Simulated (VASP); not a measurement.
**A slab model of TaC(111), strained**

Aim: model TaC(111), strained by a slab and find how far its highest filled level lies below the vacuum.

Calculated with VASP 6.6.1; PBE with D3(BJ); plane waves and PAW (Ta, C).

## 1. The starting structure

The cell holds 7 atoms: 4 Ta and 3 C. Its edges and angles: a = 3.130 Å, b = 3.130 Å, c = 25.772 Å, α = 90.0°, β = 90.0°, γ = 120.0°. Vacuum lies along c.

## 2. Surface relaxation

All atoms relax at the fixed cell.

The input, INCAR:

```
SYSTEM = Ta4C3
PREC = Normal
ENCUT = 400
EDIFF = 1E-05
NELM = 120
ISMEAR = -1
SIGMA = 0.1
LREAL = .FALSE.
ALGO = Fast
GGA = PE
IVDW = 12
NBANDS = 23
LASPH = .TRUE.
LORBIT = 11
LWAVE = .FALSE.
LCHARG = .FALSE.
KPAR = 2
IBRION = 2
NSW = 40
ISIF = 2
EDIFFG = -0.03
POTIM = 0.4
MAXMIX = 40
IDIPOL = 3
LDIPOL = .TRUE.
DIPOL = 0.5 0.5 0.5
```

The input, POSCAR:

```
Ta4C3
1.0
    3.1300000000      0.0000000000      0.0000000000
   -1.5650000000      2.7106595138      0.0000000000
    0.0000000000      0.0000000000     25.7716977899
Ta C
4 3
Direct
    0.6666666700      0.3333333300      0.3492202987
    0.3333333300      0.6666666700      0.4497400996
    0.0000000000      0.0000000000      0.5502599004
    0.6666666700      0.3333333300      0.6507797013
    0.0000000000      0.0000000000      0.3994801991
    0.6666666700      0.3333333300      0.5000000000
    0.3333333300      0.6666666700      0.6005198009
```

The input, KPOINTS:

```
Automatic mesh
0
Gamma
12 12 1
0 0 0
```

Potentials, in the order of the species: Ta and C (PBE family, release 64).

On the command line:

```bash
$ mpirun -np 2 vasp_std
```

Log:

```text
[banner, memory and clock lines left out]
running    2 mpi-ranks, on    1 nodes
 distrk:  each k-point on    1 cores,    2 groups
 distr:  one band on    1 cores,    1 groups

 POSCAR found type information on POSCAR TaC
 POSCAR found :  2 types and       7 ions
 LDA part: xc-table for (Slater+PW92), standard interpolation
 POSCAR, INCAR and KPOINTS ok, starting setup
 FFT: planning ... GRIDC
 FFT: planning ... GRID_SOFT
 FFT: planning ... GRID
 WAVECAR not read
 entering main loop
       N       E                     dE             d eps       ncg     rms          rms(c)
DAV:   1     0.142665660854E+03    0.14267E+03   -0.10783E+04   874   0.896E+02
DAV:   2    -0.672650343076E+02   -0.20993E+03   -0.20171E+03  1357   0.207E+02
DAV:   3    -0.879379771965E+02   -0.20673E+02   -0.20048E+02  1112   0.711E+01
DAV:   4    -0.890208572888E+02   -0.10829E+01   -0.10728E+01  1373   0.167E+01
DAV:   5    -0.890482937922E+02   -0.27437E-01   -0.27217E-01  1270   0.236E+00    0.431E+01
RMM:   6    -0.790613808169E+02    0.99869E+01   -0.59304E+01   934   0.295E+01    0.178E+01
RMM:   7    -0.814365564899E+02   -0.23752E+01   -0.25770E+01   960   0.194E+01    0.103E+01
RMM:   8    -0.773653368674E+02    0.40712E+01   -0.11133E+01   945   0.122E+01    0.489E+00
RMM:   9    -0.764271231287E+02    0.93821E+00   -0.13277E+00   892   0.569E+00    0.586E-01
RMM:  10    -0.764698034291E+02   -0.42680E-01   -0.46964E-01  1068   0.253E+00    0.490E-01
RMM:  11    -0.764768827955E+02   -0.70794E-02   -0.88189E-02  1134   0.107E+00    0.297E-01
RMM:  12    -0.764784968187E+02   -0.16140E-02   -0.21364E-02   979   0.499E-01    0.153E-01
RMM:  13    -0.764780242935E+02    0.47253E-03   -0.65262E-03  1018   0.248E-01    0.506E-02
RMM:  14    -0.764781213885E+02   -0.97095E-04   -0.17428E-03  1122   0.135E-01    0.182E-02
RMM:  15    -0.764782159379E+02   -0.94549E-04   -0.34017E-04  1003   0.593E-02    0.130E-02
RMM:  16    -0.764783392430E+02   -0.12331E-03   -0.92405E-05   712   0.292E-02    0.798E-03
RMM:  17    -0.764784493401E+02   -0.11010E-03   -0.53578E-05   703   0.226E-02    0.890E-03
RMM:  18    -0.764785014335E+02   -0.52093E-04   -0.27125E-05   622   0.196E-02    0.362E-03
RMM:  19    -0.764785188197E+02   -0.17386E-04   -0.85359E-06   576   0.102E-02    0.163E-03
RMM:  20    -0.764785252994E+02   -0.64797E-05   -0.40765E-06   434   0.621E-03
   1 F= -.79076474E+02 E0= -.79029282E+02  d E =-.790765E+02
 curvature:   0.00 expect dE= 0.000E+00 dE for cont linesearch  0.000E+00
 trial: gam= 0.00000 g(F)=  0.557E+00 g(S)=  0.000E+00 ort = 0.000E+00 (trialstep = 0.100E+01)
 search vector abs. value=  0.557E+00
 bond charge predicted
       N       E                     dE             d eps       ncg     rms          rms(c)
DAV:   1    -0.767158554267E+02   -0.23734E+00   -0.40591E+01   874   0.349E+01    0.370E+00
RMM:   2    -0.771974278218E+02   -0.48157E+00   -0.26602E+00   931   0.707E+00    0.333E+00
RMM:   3    -0.767456310876E+02    0.45180E+00   -0.89204E-01   882   0.444E+00    0.153E+00
RMM:   4    -0.767675945438E+02   -0.21963E-01   -0.79449E-01   932   0.360E+00    0.979E-01
RMM:   5    -0.767475556703E+02    0.20039E-01   -0.13370E-01   888   0.181E+00    0.356E-01
RMM:   6    -0.767473146437E+02    0.24103E-03   -0.35519E-02  1019   0.729E-01    0.156E-01
RMM:   7    -0.767479468463E+02   -0.63220E-03   -0.51966E-03  1037   0.290E-01    0.104E-01
RMM:   8    -0.767487506965E+02   -0.80385E-03   -0.24066E-03   958   0.190E-01    0.821E-02
RMM:   9    -0.767487662830E+02   -0.15586E-04   -0.79637E-04   987   0.119E-01    0.318E-02
RMM:  10    -0.767495126247E+02   -0.74634E-03   -0.12685E-03   949   0.138E-01    0.563E-02
RMM:  11    -0.767495531372E+02   -0.40512E-04   -0.20637E-04   937   0.685E-02    0.370E-02
RMM:  12    -0.767495991333E+02   -0.45996E-04   -0.20038E-04   923   0.588E-02    0.130E-02
RMM:  13    -0.767496271935E+02   -0.28060E-04   -0.37003E-05   685   0.305E-02    0.497E-03
RMM:  14    -0.767496291652E+02   -0.19717E-05   -0.92993E-06   560   0.154E-02
   2 F= -.79360787E+02 E0= -.79316105E+02  d E =-.284313E+00
[... from here on, the cycles between the ionic steps are left out ...]
   3 F= -.79361135E+02 E0= -.79316468E+02  d E =-.284661E+00
   4 F= -.79366388E+02 E0= -.79321697E+02  d E =-.525287E-02
   5 F= -.79366528E+02 E0= -.79321821E+02  d E =-.539254E-02
   6 F= -.79368163E+02 E0= -.79323420E+02  d E =-.163480E-02
   7 F= -.79370446E+02 E0= -.79325524E+02  d E =-.391838E-02
   8 F= -.79370462E+02 E0= -.79325524E+02  d E =-.393397E-02
   9 F= -.79370468E+02 E0= -.79325451E+02  d E =-.640025E-05
 trial-energy change:   -0.000006  1 .order    0.000013   -0.000229    0.000255
 step:   0.7943(harm=  0.7943)  dis= 0.00117  next Energy=   -79.370516 (dE=-0.544E-04)
 bond charge predicted
       N       E                     dE             d eps       ncg     rms          rms(c)
DAV:   1    -0.767454758079E+02   -0.35771E-03   -0.81068E-03   874   0.446E-01    0.458E-02
RMM:   2    -0.767454708655E+02    0.49424E-05   -0.68166E-05   844   0.508E-02
  10 F= -.79370521E+02 E0= -.79325540E+02  d E =-.589541E-04
 curvature:  -0.43 expect dE=-0.125E-05 dE for cont linesearch -0.113E-05
 trial: gam=-0.11027 g(F)=  0.290E-05 g(S)=  0.000E+00 ort = 0.198E-04 (trialstep = 0.150E+01)
 search vector abs. value=  0.349E-06
 reached required accuracy - stopping structural energy minimisation
```

Elapsed: 75 s, on 2 MPI ranks of AMD EPYC 9R14 (Zen 4), shared host; peak memory 0.41 GiB.

The logs omit lines about the potential files and the build; timing stands in the text.

From OUTCAR (step 2):

```text
ion  position               nearest neighbor table
   1  0.667  0.333  0.349-   5 2.22   5 2.22   5 2.22   2 3.16   2 3.16   2 3.16
   2  0.333  0.667  0.450-   6 2.22   6 2.22   5 2.22   5 2.22   5 2.22   6 2.22   3 3.16   1 3.16
                             1 3.16   3 3.16   3 3.16   1 3.16
   3  0.000  0.000  0.550-   6 2.22   7 2.22   6 2.22   6 2.22   7 2.22   7 2.22   2 3.16   4 3.16
                             2 3.16   2 3.16   4 3.16   4 3.16
   4  0.667  0.333  0.651-   7 2.22   7 2.22   7 2.22   3 3.16   3 3.16   3 3.16
   5  0.000  0.000  0.399-   1 2.22   2 2.22   1 2.22   1 2.22   2 2.22   2 2.22
   6  0.667  0.333  0.500-   2 2.22   3 2.22   2 2.22   3 2.22   3 2.22   2 2.22
   7  0.333  0.667  0.601-   4 2.22   4 2.22   3 2.22   3 2.22   3 2.22   4 2.22

  LATTYP: Found a hexagonal cell.
 ALAT       =     3.1300000000
 C/A-ratio  =     8.2337692619

 Subroutine GETGRP returns: Found 12 space group operations
 (whereof  6 operations were pure point group operations)

The static configuration has the point symmetry C_3v.
 The point group associated with its full space group is D_3d.

 Found     19 irreducible k-points:

   k-points           NKPTS =     19   k-points in BZ     NKDIM =     19   number of bands    NBANDS=     23

   dimension x,y,z NGX =    16 NGY =   16 NGZ =  126
   dimension x,y,z NGXF=    32 NGYF=   32 NGZF=  252

   ENCUT  =  400.0 eV  29.40 Ry    5.42 a.u.   5.10  5.10 42.03*2*pi/ulx,y,z

   NELECT =      32.0000    total number of electrons

 k-points in reciprocal lattice and weights: Automatic mesh
   0.00000000  0.00000000  0.00000000       0.007
   0.08333333  0.00000000  0.00000000       0.042
   0.16666667  0.00000000  0.00000000       0.042
   0.25000000  0.00000000  0.00000000       0.042
   0.33333333  0.00000000  0.00000000       0.042
   0.41666667  0.00000000  0.00000000       0.042
   0.50000000  0.00000000  0.00000000       0.021
   0.08333333  0.08333333  0.00000000       0.042
   0.16666667  0.08333333  0.00000000       0.083
[...]
0.33333333  0.25000000  0.00000000       0.083
   0.33333333  0.33333333  0.00000000       0.014

 Edisp (eV)   -2.62534

 dipolmoment           0.000000      0.000000     -0.000003 electrons x Angstroem

 average (electrostatic) potential at core
       1 -41.6011       2 -42.0264       3 -42.0264       4 -41.6011       5 -54.9272
       6 -54.5824       7 -54.9270

 E-fermi :   0.2432

 k-point     1 :       0.0000    0.0000    0.0000
  band No.  band energies     occupation
    ...
     13      -1.1326      2.00000
     14      -0.5258      1.99909
     15      -0.5258      1.99909
     16      -0.4856      1.99863
     17      -0.3753      1.99589
     18       0.6097      0.04994
     19       0.6097      0.04994
     20       1.3693      0.00003
     21       1.4054      0.00002
     22       1.4054      0.00002
    ...

 k-point     2 :       0.0833    0.0000    0.0000
  band No.  band energies     occupation
    ...
     13      -1.1648      2.00000
     14      -0.7849      1.99993
     15      -0.5091      1.99892
     16      -0.3144      1.99245
     17      -0.2362      1.98358
     18       0.4630      0.19988
     19       0.6394      0.03733
     20       0.9362      0.00195
     21       1.5510      0.00000
     22       2.0440      0.00000
    ...

 k-point     3 :       0.1667    0.0000    0.0000
  band No.  band energies     occupation
    ...
     13      -1.7141      2.00000
     14      -0.9205      1.99998
     15      -0.7350      1.99989
     16      -0.2250      1.98165
     17       0.2582      0.92512
     18       0.4561      0.21251
     19       0.9609      0.00153
     20       1.0252      0.00080
     21       1.6963      0.00000
     22       2.3512      0.00000
    ...

 Edisp (eV)   -2.62505

  Total      -4.12408    -4.12408    -0.52653     0.00000     0.00000    -0.00000
  in kB     -30.21869   -30.21869    -3.85806     0.00000     0.00000    -0.00000
  external pressure =      -21.43 kB  Pullay stress =        0.00 kB

  energy-cutoff  :      400.00
  volume of cell :      218.66
      direct lattice vectors                 reciprocal lattice vectors
     3.130000000  0.000000000  0.000000000     0.319488818  0.184456955  0.000000000
    -1.565000000  2.710659514  0.000000000     0.000000000  0.368913910  0.000000000
     0.000000000  0.000000000 25.771697790     0.000000000  0.000000000  0.038802255

 POSITION                                       TOTAL-FORCE (eV/Angst)
 -----------------------------------------------------------------------------------
      1.56500      0.90355      9.10194        -0.000000     -0.000000      0.005813
     -0.00000      1.80711     11.56338         0.000000      0.000000     -0.001334
      0.00000      0.00000     14.20832         0.000000      0.000000      0.001334
      1.56500      0.90355     16.66975         0.000000      0.000000     -0.005813
      0.00000      0.00000     10.26736        -0.000000      0.000000     -0.001433
      1.56500      0.90355     12.88585        -0.000000      0.000000      0.000000
     -0.00000      1.80711     15.50434         0.000000     -0.000000      0.001433
 -----------------------------------------------------------------------------------
    total drift:                                0.000000      0.000000     -0.000251

  FREE ENERGIE OF THE ION-ELECTRON SYSTEM (eV)
  ---------------------------------------------------
  free  energy   TOTEN  =       -79.3705209011 eV

  energy  without entropy=      -79.2805582403  energy(sigma->0) =      -79.32553957

 reached required accuracy - stopping structural energy minimisation

 vacuum level on the upper side and lower side of the slab         4.675         4.676

 total charge
# of ion       s       p       d       tot
------------------------------------------
    1        0.626   0.780   3.379   4.785
    2        0.592   0.996   3.592   5.179
    3        0.592   0.996   3.592   5.179
    4        0.626   0.780   3.379   4.785
    5        0.880   1.583   0.000   2.463
    6        0.863   1.586   0.000   2.449
    7        0.880   1.583   0.000   2.463
--------------------------------------------------
tot          5.058   8.304  13.941  27.302

[... 3 further parts left out ...]
```

Dispersion corrections of this kind ignore metallic screening and tend to overbind metals. The data set Ta keeps the semicore shell frozen, which is cheaper and a little less accurate. The run keeps the 12 symmetry operations of its start, so it cannot find a distortion of lower symmetry.

Relaxation path:

| step | energy less that of the first step (eV) | largest force (eV/Å) |
| --- | --- | --- |
| 1 | 0.0000 | 2.0395 |
| 2 | -0.2843 | 0.3615 |
| 3 | -0.2847 | 0.2991 |
| 4 | -0.2899 | 0.1082 |
| 5 | -0.2901 | 0.1400 |
| 6 | -0.2917 | 0.1012 |
| 7 | -0.2940 | 0.0330 |
| 8 | -0.2940 | 0.0309 |
| 9 | -0.2940 | 0.0341 |
| 10 | -0.2940 | 0.0058 |

The atoms that moved most (Å):

| atom | dx | dy | dz | length |
| --- | --- | --- | --- | --- |
| Ta4 | 0.000 | 0.000 | -0.102 | 0.102 |
| Ta1 | 0.000 | 0.000 | 0.102 | 0.102 |
| C5 | 0.000 | 0.000 | -0.028 | 0.028 |
| C7 | 0.000 | 0.000 | 0.028 | 0.028 |
| Ta2 | 0.000 | 0.000 | -0.027 | 0.027 |
| Ta3 | 0.000 | 0.000 | 0.027 | 0.027 |

The relaxed structure:

```cif
data_structure
_symmetry_space_group_name_H-M 'P 1'
_symmetry_Int_Tables_number 1
_cell_length_a 3.1300
_cell_length_b 3.1300
_cell_length_c 25.7717
_cell_angle_alpha 90.000
_cell_angle_beta 90.000
_cell_angle_gamma 120.000
_cell_volume 218.66
loop_
_atom_site_label
_atom_site_type_symbol
_atom_site_fract_x
_atom_site_fract_y
_atom_site_fract_z
_atom_site_occupancy
Ta1 Ta 0.66667 0.33333 0.35318 1
Ta2 Ta 0.33333 0.66667 0.44869 1
Ta3 Ta 0.00000 0.00000 0.55131 1
Ta4 Ta 0.66667 0.33333 0.64682 1
C5 C 0.00000 0.00000 0.39840 1
C6 C 0.66667 0.33333 0.50000 1
C7 C 0.33333 0.66667 0.60160 1
```

This step gave:

- electronic cycles: 70
- electrons: 32
- free energy (TOTEN): -79.3705 eV
- energy at zero smearing: -79.3255 eV
- Fermi energy: 0.2432 eV
- metallic: yes
- dipole moment: 0, 0, -3.00e-6 e·Å

The run ended after 10 ionic steps, 0.294 eV below its first step, once the forces on the free atoms met EDIFFG = -0.03.

(Part 1 of 3 ends here.)

[Lines on the potential files, build, host, timing and source positions are cut from VASP's logs without a mark.]

[Logs are printed without paths, hosts, clocks, repeated set-up lines and the standing remarks that a program may print on its own settings, such as how far it seeks lower states.]

[Hosts, paths, dates, database ids (printed as entryN), source tags and the programs' standing remarks are cut or masked in the printed files.]

[Runs that stopped without an error message from VASP are left out.]

[In band tables of VASP the shares of atoms and orbitals are scaled to a sum of 1 inside the atoms' spheres.]
